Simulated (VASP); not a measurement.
# LaS (Pm-3m) in VASP: a series of runs

LaS is run at these levels: PBEsol+D3(BJ); tasks: single point, relaxation of cell and atoms.

All numbers are computed with VASP 6.6.1; they aren't measurements. Logs are shortened: lines on timing, memory, paths and dates and some standing lists are left out, and cuts for length are marked.

**1. The cell of the first run**

Symmetry: Pm-3m, No. 221, cubic system. The conventional cell has a = 3.243 Å, b = 3.243 Å, c = 3.243 Å, α = 90.00°, β = 90.00°, γ = 90.00°. La (site symmetry m-3m) has 8 S at 2.81 Å and 6 La at 3.24 Å within 3.7 Å. Within 3.7 Å of S (site symmetry m-3m) lie 8 La at 2.81 Å and 6 S at 3.24 Å.

**2. Single point, PBEsol+D3(BJ)**

The input, INCAR:

```
SYSTEM = LaS
PREC     = Accurate       ! precision mode
ENCUT    = 500            ! plane-wave cutoff, eV
EDIFF    = 1E-6           ! SCF threshold, eV
ISMEAR   = 0              ! smearing method
SIGMA    = 0.1            ! smearing width, eV
LREAL    = .FALSE.        ! projectors in reciprocal space
LASPH    = .TRUE.         ! aspherical terms in the spheres
NELM     = 200            ! most SCF steps
ALGO     = Normal         ! electronic algorithm
ISIF     = 2              ! what is computed and relaxed
LWAVE    = .FALSE.        ! write WAVECAR
LCHARG   = .FALSE.        ! write CHGCAR
GGA      = PS             ! functional
IVDW     = 12             ! dispersion correction
NBANDS   = 16             ! bands
GGA_COMPAT= .FALSE.      
LMAXMIX  = 6              ! l up to which the mixer works
```

The input, KPOINTS:

```
regular mesh
0
G
  14 14 14
  0 0 0
```

The input, POSCAR:

```
LaS
1.0
    3.2428821320      0.0000000000      0.0000000000
    0.0000000000      3.2428821320      0.0000000000
    0.0000000000      0.0000000000      3.2428821320
La S
1 1
Direct
    0.0000000000      0.0000000000      0.0000000000
    0.5000000000      0.5000000000      0.5000000000
```

Potentials or basis: VASP PAW PBE potentials, release 64 (La, S).

Started as:

```
$ cat potpaw_PBE.64/La/POTCAR potpaw_PBE.64/S/POTCAR > POTCAR
$ mpirun -np 1 vasp_std > vasp.out
```

OUTCAR:

```text
SYSTEM = LaS
   PREC = Accurate
   ENCUT = 500
   EDIFF = 1E-6
   ISMEAR = 0
   LREAL = .FALSE.
   LASPH = .TRUE.
   NELM = 200
   ISIF = 2
   GGA = PS
   IVDW = 12
 IVDW          = 12

 ion  position               nearest neighbor table
   1  0.000  0.000  0.000-   2 2.81   2 2.81   2 2.81   2 2.81   2 2.81   2 2.81   2 2.81   2 2.81

   2  0.500  0.500  0.500-   1 2.81   1 2.81   1 2.81   1 2.81   1 2.81   1 2.81   1 2.81   1 2.81

  LATTYP: Found a simple cubic cell.
 ALAT       =     3.2428821320

  Lattice vectors:

 A1 = (   3.2428821320,   0.0000000000,   0.0000000000)
 A2 = (   0.0000000000,   3.2428821320,   0.0000000000)
 A3 = (   0.0000000000,   0.0000000000,   3.2428821320)

Analysis of symmetry for initial positions (statically):
=====================================================================
 Subroutine PRICEL returns:
 Original cell was already a primitive cell.

 Routine SETGRP: Setting up the symmetry group for a
 simple cubic supercell.

 Subroutine GETGRP returns: Found 48 space group operations
 (whereof 48 operations were pure point group operations)
 out of a pool of 48 trial point group operations.

The static configuration has the point symmetry O_h .

Analysis of symmetry for dynamics (positions and initial velocities):
=====================================================================
 Subroutine PRICEL returns:
 Original cell was already a primitive cell.

 Routine SETGRP: Setting up the symmetry group for a
 simple cubic supercell.

 Subroutine GETGRP returns: Found 48 space group operations
 (whereof 48 operations were pure point group operations)
 out of a pool of 48 trial point group operations.

The dynamic configuration has the point symmetry O_h .

 Subroutine INISYM returns: Found 48 space group operations
 (whereof 48 operations are pure point group operations),
 and found     1 'primitive' translations

----------------------------------------------------------------------------------------

                                     Primitive cell

  volume of cell :      34.1031

  direct lattice vectors                    reciprocal lattice vectors
     3.242882132  0.000000000  0.000000000     0.308367668  0.000000000  0.000000000
     0.000000000  3.242882132  0.000000000     0.000000000  0.308367668  0.000000000
     0.000000000  0.000000000  3.242882132     0.000000000  0.000000000  0.308367668

  length of vectors
     3.242882132  3.242882132  3.242882132     0.308367668  0.308367668  0.308367668

  position of ions in fractional coordinates (direct lattice)
     0.000000000  0.000000000  0.000000000
     0.500000000  0.500000000  0.500000000

  ion indices of the primitive-cell ions
   primitive index   ion index
                 1           1
                 2           2

----------------------------------------------------------------------------------------

 KPOINTS: regular mesh

Automatic generation of k-mesh.
 Grid dimensions read from file:
 generate k-points for:   14   14   14

 Generating k-lattice:

  Cartesian coordinates                     Fractional coordinates (reciprocal lattice)
     0.022026262  0.000000000  0.000000000     0.071428571  0.000000000  0.000000000
     0.000000000  0.022026262  0.000000000     0.000000000  0.071428571  0.000000000
     0.000000000  0.000000000  0.022026262     0.000000000  0.000000000  0.071428571

  Length of vectors
     0.022026262  0.022026262  0.022026262

  Shift w.r.t. Gamma in fractional coordinates (k-lattice)
     0.000000000  0.000000000  0.000000000

 Subroutine IBZKPT returns following result:
 ===========================================

 Found    120 irreducible k-points:

 Following reciprocal coordinates:
            Coordinates               Weight
  0.000000  0.000000  0.000000      1.000000
  0.071429  0.000000  0.000000      6.000000
  0.142857  0.000000  0.000000      6.000000
  0.214286  0.000000  0.000000      6.000000
  0.285714  0.000000  0.000000      6.000000
  0.357143  0.000000  0.000000      6.000000
[... 16 lines left out ...]
  0.285714  0.214286  0.000000     24.000000
  0.357143  0.214286  0.000000     24.000000
 [... further k-points ...]
   k-points           NKPTS =    120   k-points in BZ     NKDIM =    120   number of bands    NBANDS=     16
   number of dos      NEDOS =    301   number of ions     NIONS =      2
   total plane-waves  NPLWV =  13824
   dimension x,y,z NGX =    24 NGY =   24 NGZ =   24
   dimension x,y,z NGXF=    48 NGYF=   48 NGZF=   48
   ions per type =               1   1
   NGX,Y,Z   is equivalent  to a cutoff of  12.30, 12.30, 12.30 a.u.
   NGXF,Y,Z  is equivalent  to a cutoff of  24.61, 24.61, 24.61 a.u.
 SYSTEM =  LaS
   PREC   = accura    normal or accurate (medium, high low for compatibility)
   ISTART =      0    job   : 0-new  1-cont  2-samecut
   ICHARG =      2    charge: 1-file 2-atom 10-const
   ISPIN  =      1    spin polarized calculation?
   LNONCOLLINEAR =      F non collinear calculations
   LSORBIT =      F    spin-orbit coupling
   LASPH  =      T    aspherical Exc in radial PAW
   ENCUT  =  500.0 eV  36.75 Ry    6.06 a.u.   5.91  5.91  5.91*2*pi/ulx,y,z
   NELM   =    200;   NELMIN=  2; NELMDL= -5     # of ELM steps
   EDIFF  = 0.1E-05   stopping-criterion for ELM
   LREAL  =      F    real-space projection
   EDIFFG = 0.1E-04   stopping-criterion for IOM
   NSW    =      0    number of steps for IOM
   IBRION =     -1    ionic relax: 0-MD 1-quasi-New 2-CG
   NFREE  =      0    steps in history (QN), initial steepest desc. (CG)
   ISIF   =      2    stress and relaxation
   ISYM   =      2    0-nonsym 1-usesym 2-fastsym
   POTIM  = 0.5000    time-step for ionic-motion
   TEBEG  =    0.0;   TEEND  =   0.0 temperature during run
   PSTRESS=    0.0 pullay stress
   NELECT =      17.0000    total number of electrons
   NUPDOWN=      -1.0000    fix difference up-down
   EMIN   =  10.00;   EMAX   =-10.00  energy-range for DOS
   EFERMI =   0.00;   METHOD = LEGACY
   ISMEAR =     0;   SIGMA  =   0.10  broadening in eV -4-tet -1-fermi 0-gaus
   EFERMI_NEDOS =   21; number of points for ismear=-14 and -15
   IALGO  =     38    algorithm
   IMIX   =      4    mixing-type and parameters
     AMIX     =   0.40;   BMIX     =  1.00
     AMIX_MAG =   1.60;   BMIX_MAG =  1.00
  volume/ion in A,a.u.               =      17.05       115.07
  Fermi-wavevector in a.u.,A,eV,Ry     =   1.298056  2.452969 22.925115  1.684948
  Thomas-Fermi vector in A             =   2.429409
   LORBIT       =      0    0 simple, 1 ext, 2 COOP (PROOUT), +10 PAW based schemes
   GGA     = PS    functional components
   LHFCALC =     F    Hartree Fock is set to
   AEXX    =    0.0000 exact exchange contribution
   IVDW    =    12    specifies the selected vdW correction
   LEPSILON=     F    determine dielectric tensor
   LRPA    =     F    only Hartree local field effects (RPA)
 non-spin polarized calculation
 Gauss-broadening in eV      SIGMA  =   0.10
  energy-cutoff  :      500.00
  volume of cell :       34.10
 maximum number of plane-waves:       912
 NGX is ok and might be reduce to    24
   NGX = 11   NGY = 11   NGZ = 11

 number of electron      16.9999996 magnetization

 Free energy of the ion-electron system (eV)
  ---------------------------------------------------
  ext. energy  EPLUGINS =         0.00000000
  ---------------------------------------------------
  free energy    TOTEN  =       -12.76985567 eV

  energy without entropy =      -12.76375778  energy(sigma->0) =      -12.76680672

 E-fermi :  13.7155     XC(G=0): -12.1746

 val. band max:       13.7127974709   @ k =   0.5000   0.2143   0.0000
 cond. band min:      13.7225936040   @ k =   0.4286   0.3571   0.0714
 fundamental gap:      0.0097961332
 Fermi energy:        13.7155335965

 k-point     1 :       0.0000    0.0000    0.0000
  band No.  band energies     occupation
      1     -19.2400      2.00000
      2      -2.0049      2.00000
      3      -2.0049      2.00000
      4      -2.0049      2.00000
      5      -1.1581      2.00000
      6      10.9067      2.00000
[... 8 lines left out ...]
     15      17.3685      0.00000
     16      17.3685      0.00000

 k-point     2 :       0.0714    0.0000    0.0000
  band No.  band energies     occupation
      1     -19.2215      2.00000
      2      -2.4956      2.00000
      3      -1.9846      2.00000
      4      -1.9846      2.00000
      5      -0.7277      2.00000
      6      10.6765      2.00000
[... 8 lines left out ...]
     15      17.2896      0.00000
     16      17.2899      0.00000

 k-point     3 :       0.1429    0.0000    0.0000
  band No.  band energies     occupation
      1     -19.1691      2.00000
      2      -3.2714      2.00000
      3      -1.9271      2.00000
      4      -1.9271      2.00000
      5      -0.1056      2.00000
      6      10.0410      2.00000
[... 8 lines left out ...]
     15      17.1518      0.00000
     16      17.1518      0.00000

 k-point     4 :       0.2143    0.0000    0.0000
  band No.  band energies     occupation
      1     -19.0915      2.00000
      2      -4.0423      2.00000
      3      -1.8419      2.00000
      4      -1.8419      2.00000
      5       0.4846      2.00000
      6       9.1972      2.00000
[... 8 lines left out ...]
     15      17.0558      0.00000
     16      17.0558      0.00000

 k-point     5 :       0.2857    0.0000    0.0000
  band No.  band energies     occupation
      1     -19.0028      2.00000
      2      -4.7240      2.00000
      3      -1.7441      2.00000
      4      -1.7441      2.00000
      5       1.0296      2.00000
      6       8.3184      2.00000
[... 8 lines left out ...]
     15      17.0145      0.00000
     16      17.0145      0.00000

 k-point     6 :       0.3571    0.0000    0.0000
  band No.  band energies     occupation
      1     -18.9202      2.00000
      2      -5.2568      2.00000
      3      -1.6529      2.00000
      4      -1.6529      2.00000
      5       1.5111      2.00000
      6       7.5350      2.00000
[... 8 lines left out ...]
     15      17.0100      0.00000
     16      17.0100      0.00000
[... 267 lines left out ...]
 k-point    21 :       0.5000    0.1429    0.0000
  band No.  band energies     occupation
      1     -18.7773      2.00000
      2      -5.5160      2.00000
      3      -2.1967      2.00000
      4      -1.5059      2.00000
      5       1.5533      2.00000
      6       7.3694      2.00000
[... 8 lines left out ...]
     15      16.9291      0.00000
     16      17.0285      0.00000

 k-point    22 :       0.2143    0.2143    0.0000
  band No.  band energies     occupation
      1     -18.9491      2.00000
      2      -4.0877      2.00000
      3      -3.0283      2.00000
      4      -1.6932      2.00000
      5       1.1039      2.00000
      6       8.4252      2.00000
[... 8 lines left out ...]
     15      16.7266      0.00000
     16      17.1522      0.00000

 k-point    23 :       0.2857    0.2143    0.0000
  band No.  band energies     occupation
      1     -18.8641      2.00000
      2      -4.4526      2.00000
      3      -3.0983      2.00000
      4      -1.6045      2.00000
      5       1.1851      2.00000
      6       8.0951      2.00000
[... 8 lines left out ...]
     15      16.6680      0.00000
     16      17.1228      0.00000

 k-point    24 :       0.3571    0.2143    0.0000
  band No.  band energies     occupation
      1     -18.7851      2.00000
      2      -4.8779      2.00000
      3      -2.9744      2.00000
      4      -1.5222      2.00000
      5       1.1566      2.00000
      6       7.9329      2.00000
[... 8 lines left out ...]
     15      16.7136      0.00000
     16      17.0705      0.00000

 [... further k-points ...]

------------------------ aborting loop because EDIFF is reached ----------------------------------------

 Edisp (eV)   -1.28137

 E8    (eV) :    -0.9192

  FORCE on cell =-STRESS in cart. coord.  units (eV):
  Direction    XX          YY          ZZ          XY          YZ          ZX
  --------------------------------------------------------------------------------------
  -------------------------------------------------------------------------------------
  Total       6.37871     6.37871     6.37871    -0.00000    -0.00000     0.00000
  in kB     299.67471   299.67471   299.67471    -0.00000    -0.00000     0.00000
  external pressure =      299.67 kB  Pullay stress =        0.00 kB

 VOLUME and BASIS-vectors are now :
 -----------------------------------------------------------------------------
  energy-cutoff  :      500.00
  volume of cell :       34.10
      direct lattice vectors                 reciprocal lattice vectors
     3.242882132  0.000000000  0.000000000     0.308367668  0.000000000  0.000000000
     0.000000000  3.242882132  0.000000000     0.000000000  0.308367668  0.000000000
     0.000000000  0.000000000  3.242882132     0.000000000  0.000000000  0.308367668

 POSITION                                       TOTAL-FORCE (eV/Angst)
 -----------------------------------------------------------------------------------
      0.00000      0.00000      0.00000         0.000000      0.000000      0.000000
      1.62144      1.62144      1.62144         0.000000      0.000000      0.000000
 -----------------------------------------------------------------------------------
    total drift:                               -0.000000      0.000000     -0.000000

  FREE ENERGIE OF THE ION-ELECTRON SYSTEM (eV)
  ---------------------------------------------------
  free  energy   TOTEN  =       -14.0512297146 eV

  energy  without entropy=      -14.0451318257  energy(sigma->0) =      -14.04818077
```

Wall time 44 s (1 thread of Intel Xeon 8481C, shared host); peak memory 0.21 GiB.

What came out:

* Free energy: -14.0512 eV
* Pressure: 30.0 GPa
* Band gap on the k mesh: zero (an odd number of electrons rules out a gap without spin polarisation)
* Dispersion energy per atom: -0.641 eV

Caveat: the cell stands under pressure; the PAW data sets were made with another functional, which shifts forces and pressure a little; spin-orbit coupling is left out, which moves the levels of the heavy elements; an odd number of electrons without spin polarisation forces a metal; a magnetic or distorted state may lie lower.

**3. Single point, PBEsol+D3(BJ)**

This run uses another cell than the first one, of 15.15 Å³/atom.

The input, INCAR:

```
PREC = Accurate ; ENCUT = 500
EDIFF = 1E-6 ; ISMEAR = 0
SIGMA = 0.1 ; LREAL = False
LASPH = True ; NELM = 200
ALGO = Normal ; ISIF = 2
LWAVE = False ; LCHARG = False
GGA = PS ; IVDW = 12
NBANDS = 16 ; GGA_COMPAT = False
LMAXMIX = 6
```

The input, KPOINTS:

```
Automatic mesh
0
Gamma
  14 14 14
```

The input, POSCAR:

```
LaS
1.0
    3.1177181594      0.0000000000      0.0000000000
    0.0000000000      3.1177181594      0.0000000000
    0.0000000000      0.0000000000      3.1177181594
La S
1 1
Direct
    0.0000000000      0.0000000000      0.0000000000
    0.5000000000      0.5000000000      0.5000000000
```

Potentials or basis: VASP PAW PBE potentials, release 64 (La, S).

Started as:

```
$ cat potpaw_PBE.64/La/POTCAR potpaw_PBE.64/S/POTCAR > POTCAR
$ mpirun -np 1 vasp_std > vasp.out
```

Wall time 27 s (1 thread of Intel Xeon (Emerald Rapids), shared host); peak memory 0.21 GiB.

It converged, with:

| Item | Value |
| --- | --- |
| Free energy | -13.0135 eV |
| Pressure | 59.9 GPa |
| Band gap on the k mesh | zero (an odd number of electrons rules out a gap without spin polarisation) |
| Dispersion energy per atom | -0.723 eV |

Levels at points of the mesh, in eV from the Fermi level:
```
           k point  band 6  band 7  band 8  band 9  band 10  band 11
(0.00, 0.00, 0.00)   -3.38   -3.38   -2.00   -2.00    -2.00     2.66
(0.50, 0.00, 0.00)   -7.25   -4.31   -4.31   -1.26     0.23     2.57
(0.50, 0.50, 0.00)   -3.89   -3.89   -2.94   -0.73     1.42     1.42
(0.50, 0.50, 0.50)   -8.62   -8.62   -8.62    3.06     3.06     3.06
```

Caveat: the cell stands under pressure; the PAW data sets were made with another functional, which shifts forces and pressure a little; spin-orbit coupling is left out, which moves the levels of the heavy elements; an odd number of electrons without spin polarisation forces a metal; a magnetic or distorted state may lie lower.

(Continued in part 2 of 2.)

The gap in the log of VASP goes by the Fermi energy; the results here count the filled bands.